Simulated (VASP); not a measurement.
# LiPPd (P-6m2) in VASP: vibrations by perturbation theory with PBEsol

Aim: the vibrations by perturbation theory of LiPPd with PBEsol.

All numbers are computed with VASP 6.6.1; they aren't measurements. Logs are shortened: lines on timing, memory, paths and dates and some standing lists are left out, and cuts for length are marked.

## Step 1: The cell of the first run

It takes space group P-6m2 (No. 187, hexagonal). The conventional cell has a = 4.301 Å, b = 4.301 Å, c = 4.332 Å, α = 90.00°, β = 90.00°, γ = 120.00°. Within 3.3 Å of Li (site symmetry -6m2) lie 3 P at 2.48 Å and 6 Pd at 3.29 Å. Within 2.9 Å of Pd (site symmetry -6m2) lie 2 P at 2.17 Å. Within 2.9 Å of P (site symmetry -6m2) lie 2 Pd at 2.17 Å and 3 Li at 2.48 Å.

## Step 2: Vibrations by perturbation theory, PBEsol

Contents of INCAR:

```
SYSTEM = LiPPd
PREC = Accurate
ENCUT = 520
EDIFF = 1E-8
ISMEAR = 1
SIGMA = 0.15
LREAL = .FALSE.
LASPH = .TRUE.
NELM = 100
ALGO = Normal
ISIF = 2
LWAVE = .FALSE.
LCHARG = .FALSE.
GGA = PS
IBRION = 8
NSW = 1
```

Contents of KPOINTS:

```
Automatic mesh
0
G
  10 10 8
  0 0 0
```

Contents of POSCAR:

```
LiPPd
1.0
    4.3005372148      0.0000000000      0.0000000000
   -2.1502686074      3.7243744779      0.0000000000
    0.0000000000      0.0000000000      4.3320982002
Li Pd P
1 1 1
Direct
    0.0000000000      0.0000000000      0.5000000000
    0.6666666667      0.3333333333      0.0000000000
    0.6666666667      0.3333333333      0.5000000000
```

Potentials or basis: VASP PAW PBE potentials, release 64 (Li_sv, Pd, P).

The run is started by

```
$ cat potpaw_PBE.64/Li_sv/POTCAR potpaw_PBE.64/Pd/POTCAR potpaw_PBE.64/P/POTCAR > POTCAR
$ mpirun -np 1 vasp_std > vasp.out
```

OUTCAR:

```text
SYSTEM = LiPPd
   PREC = Accurate
   ENCUT = 520
   EDIFF = 1E-8
   ISMEAR = 1
   LREAL = .FALSE.
   LASPH = .TRUE.
   NELM = 100
   ISIF = 2
   GGA = PS
   IBRION = 8
   NSW = 1

 ion  position               nearest neighbor table
   1  0.000  0.000  0.500-   3 2.48   3 2.48   3 2.48
   2  0.667  0.333  0.000-   3 2.17   3 2.17
   3  0.667  0.333  0.500-   2 2.17   2 2.17   1 2.48   1 2.48   1 2.48

  LATTYP: Found a hexagonal cell.
 ALAT       =     4.3005372148
 C/A-ratio  =     1.0073388472

  Lattice vectors:

 A1 = (   4.3005372148,   0.0000000000,   0.0000000000)
 A2 = (  -2.1502686074,   3.7243744779,   0.0000000000)
 A3 = (   0.0000000000,   0.0000000000,   4.3320982002)

Analysis of symmetry for initial positions (statically):
=====================================================================
 Subroutine PRICEL returns:
 Original cell was already a primitive cell.

 Routine SETGRP: Setting up the symmetry group for a
 hexagonal supercell.

 Subroutine GETGRP returns: Found 12 space group operations
 (whereof 12 operations were pure point group operations)
 out of a pool of 24 trial point group operations.

The static configuration has the point symmetry D_3h.

Analysis of symmetry for dynamics (positions and initial velocities):
=====================================================================
 Subroutine PRICEL returns:
 Original cell was already a primitive cell.

 Routine SETGRP: Setting up the symmetry group for a
 hexagonal supercell.

 Subroutine GETGRP returns: Found 12 space group operations
 (whereof 12 operations were pure point group operations)
 out of a pool of 24 trial point group operations.

The dynamic configuration has the point symmetry D_3h.

 Subroutine INISYM returns: Found 12 space group operations
 (whereof 12 operations are pure point group operations),
 and found     1 'primitive' translations

----------------------------------------------------------------------------------------

                                     Primitive cell

  volume of cell :      69.3864

  direct lattice vectors                    reciprocal lattice vectors
     4.300537215  0.000000000  0.000000000     0.232529089  0.134250732  0.000000000
    -2.150268607  3.724374478  0.000000000     0.000000000  0.268501464  0.000000000
     0.000000000  0.000000000  4.332098200     0.000000000  0.000000000  0.230835026

  length of vectors
     4.300537215  4.300537215  4.332098200     0.268501464  0.268501464  0.230835026

  position of ions in fractional coordinates (direct lattice)
     0.000000000  0.000000000  0.500000000
     0.666666667  0.333333333  0.000000000
     0.666666667  0.333333333  0.500000000

  ion indices of the primitive-cell ions
   primitive index   ion index
                 1           1
                 2           2
                 3           3

----------------------------------------------------------------------------------------

 KPOINTS: Automatic mesh

Automatic generation of k-mesh.
 Grid dimensions read from file:
 generate k-points for:   10   10    8

 Generating k-lattice:

  Cartesian coordinates                     Fractional coordinates (reciprocal lattice)
     0.023252909  0.013425073  0.000000000     0.100000000  0.000000000  0.000000000
     0.000000000  0.026850146  0.000000000     0.000000000  0.100000000  0.000000000
     0.000000000  0.000000000  0.028854378     0.000000000  0.000000000  0.125000000

[... 104 lines left out ...]

  energy without entropy =      -13.24725325  energy(sigma->0) =      -13.24757195

 E-fermi :   1.9032     XC(G=0):  -8.5782

 val. band max:        1.8890384336   @ k =   0.4000   0.2000   0.5000
 cond. band min:       1.9100174493   @ k =   0.2000   0.1000   0.2500
 fundamental gap:      0.0209790157
 Fermi energy:         1.9032255948

 k-point     1 :       0.0000    0.0000    0.0000
  band No.  band energies     occupation
      1     -42.9640      2.00000
      2      -8.6382      2.00000
      3      -0.8640      2.00000
      4      -0.7329      2.00000
      5      -0.7329      2.00000
      6       0.2098      2.00000
      7       0.2098      2.00000
      8       0.7087      2.00000
      9       1.3995      2.00002
     10       1.3995      2.00002
     11       4.7287     -0.00000
     12       8.3125      0.00000
     13       8.3125      0.00000
[... 354 lines left out ...]
  band No.  band energies     occupation
      1     -42.9638      2.00000
      2      -8.2945      2.00000
      3      -1.3936      2.00000
      4      -1.0616      2.00000
      5      -0.7709      2.00000
      6       0.0089      2.00000
      7       0.1416      2.00000
      8       0.4844      2.00000
      9       1.0997      2.00000
     10       1.4601      2.00024
     11       6.5978      0.00000
     12       7.2866      0.00000
     13       8.1340      0.00000

 [... further k-points ...]

------------------------ aborting loop because EDIFF is reached ----------------------------------------

  FORCE on cell =-STRESS in cart. coord.  units (eV):
  Direction    XX          YY          ZZ          XY          YZ          ZX
  --------------------------------------------------------------------------------------
  -------------------------------------------------------------------------------------
  Total       -0.0006606     -0.0006606     -0.0104873      0.0000000      0.0000000     -0.0000000
  in kB       -0.0152546     -0.0152546     -0.2421585      0.0000000      0.0000000     -0.0000000
  external PRESSURE =      -0.0908893 kB  Pullay stress =       0.0000000 kB

 VOLUME and BASIS-vectors are now :
 -----------------------------------------------------------------------------
  energy-cutoff  :      520.00
  volume of cell :       69.39
      direct lattice vectors                 reciprocal lattice vectors
     4.300537215  0.000000000  0.000000000     0.232529089  0.134250732  0.000000000
    -2.150268607  3.724374478  0.000000000     0.000000000  0.268501464  0.000000000
     0.000000000  0.000000000  4.332098200     0.000000000  0.000000000  0.230835026

 POSITION                                       TOTAL-FORCE (eV/Angst)
 -----------------------------------------------------------------------------------
      0.00000      0.00000      2.16605        -0.000000      0.000000      0.000000
      2.15027      1.24146      0.00000         0.000000     -0.000000      0.000000
      2.15027      1.24146      2.16605        -0.000000      0.000000      0.000000
 -----------------------------------------------------------------------------------
    total drift:                                0.000000     -0.000000     -0.000000

  FREE ENERGIE OF THE ION-ELECTRON SYSTEM (eV)
  ---------------------------------------------------
  free  energy   TOTEN  =       -13.2477312996 eV

  energy  without entropy=      -13.2472532492  energy(sigma->0) =      -13.24757195

[... ionic steps 2 to 9 ...]

--------------------------------------- Ionic step       10  -------------------------------------------

------------------------ aborting loop because EDIFF is reached ----------------------------------------

[... ionic steps 11 to 11 ...]

--------------------------------------- Ionic step       12  -------------------------------------------

 Free energy of the ion-electron system (eV)
  ---------------------------------------------------
  ---------------------------------------------------
  free energy    TOTEN  =        -0.05756481 eV

  energy without entropy =       -0.05756482

------------------------ aborting loop because EDIFF is reached ----------------------------------------

 INTERNAL STRAIN TENSOR  FOR ION    3  DIRECTION 3   (eV/Angst):
 -----------------------------------------------------------------------------
    -0.01453  0.00000  0.00000
     0.00000 -0.01453  0.00000
     0.00000  0.00000 -0.05533

 INTERNAL STRAIN TENSOR FOR ION    3 for displacements in x,y,z  (eV/Angst):
          X           Y           Z          XY          YZ          ZX
  --------------------------------------------------------------------------------
  x     0.00000     0.00000     0.00000    -4.31096     0.00000     0.00000
  y    -4.31096     4.31096     0.00000     0.00000     0.00000     0.00000
  z     0.00000     0.00000     0.00000     0.00000     0.00000     0.00000

 SECOND DERIVATIVES (NOT SYMMETRIZED)
 ------------------------------------
               1X          1Y          1Z          2X          2Y          2Z          3X          3Y          3Z
  1X    -2.884126    0.000000    0.000000    0.200416    0.000000    0.000000    2.683711    0.000000    0.000000
  1Y     0.000000   -2.884126    0.000000    0.000000    0.200416    0.000000    0.000000    2.683711    0.000000
  1Z    -0.000000    0.000000    0.500601    0.000000    0.000000   -0.383707    0.000000    0.000000   -0.116894
  2X     0.158829    0.000000    0.000000   -1.706160    0.000000    0.000000    1.547331    0.000000    0.000000
  2Y     0.000000    0.158829    0.000000    0.000000   -1.706160    0.000000    0.000000    1.547331    0.000000
  2Z     0.000000    0.000000   -0.395937    0.000000    0.000000  -24.380095    0.000000    0.000000   24.776032
  3X     2.660260    0.000000    0.000000    1.551665    0.000000    0.000000   -4.211925    0.000000    0.000000
  3Y     0.000000    2.660260    0.000000   -0.000000    1.551665    0.000000    0.000000   -4.211925    0.000000
  3Z     0.000000    0.000000   -0.166330   -0.000000    0.000000   24.774289   -0.000000    0.000000  -24.607958

 Eigenvectors and eigenvalues of the dynamical matrix
 ----------------------------------------------------

   1 f  =   15.848036 THz    99.576148 2PiTHz  528.633583 cm-1    65.542182 meV
             X         Y         Z           dx          dy          dz
      0.000000  0.000000  2.166049    -0.000000   -0.000000    0.001520
      2.150269  1.241458  0.000000    -0.000000   -0.000000   -0.475382
      2.150269  1.241458  2.166049     0.000000    0.000000    0.879778
[... 43 lines left out ...]
   9 f/i=    4.296194 THz    26.993783 2PiTHz  143.305605 cm-1    17.767622 meV
             X         Y         Z           dx          dy          dz
      0.000000  0.000000  2.166049    -0.000000    0.000000   -0.972440
      2.150269  1.241458  0.000000    -0.000000    0.000000    0.204416
      2.150269  1.241458  2.166049    -0.000000    0.000000    0.112134

--------------------------------------------------------------------------------------------------------

 ELASTIC MODULI CONTR FROM IONIC RELAXATION (kBar)
 Direction    XX          YY          ZZ          XY          YZ          ZX
 --------------------------------------------------------------------------------
 XX        -137.2642    137.2642      0.0000     -0.0000      0.0000      0.0000
 YY         137.2642   -137.2642      0.0000      0.0000      0.0000      0.0000
 ZZ           0.0000      0.0000      0.0000      0.0000      0.0000      0.0000
 XY          -0.0000      0.0000      0.0000   -137.2642      0.0000      0.0000
 YZ           0.0000      0.0000      0.0000      0.0000      0.0000      0.0000
 ZX           0.0000      0.0000      0.0000      0.0000      0.0000      0.0000
 --------------------------------------------------------------------------------
```

Run time: 21 min. Hardware: 1 thread of Intel Xeon Platinum 8259CL at 2.50GHz (Skylake/Cascade Lake), shared host; peak memory 0.63 GiB.

What came out:

* Highest phonon frequency at Γ: 529 cm⁻¹
* Most unstable mode: 143i cm⁻¹

Phonon frequencies in cm⁻¹ (negative: imaginary):
| q point | frequencies |
| --- | --- |
| (0.000, 0.000, 0.000) | -143 -1 -1 2 130 130 369 369 529 |

Caveat: the cutoff is under 1.25 times the usual one of these potentials, so pressure, stress and relaxed cells hold a basis-set (Pulay) error; some modes are imaginary; the PAW data sets were made with another functional, which shifts forces and pressure a little.
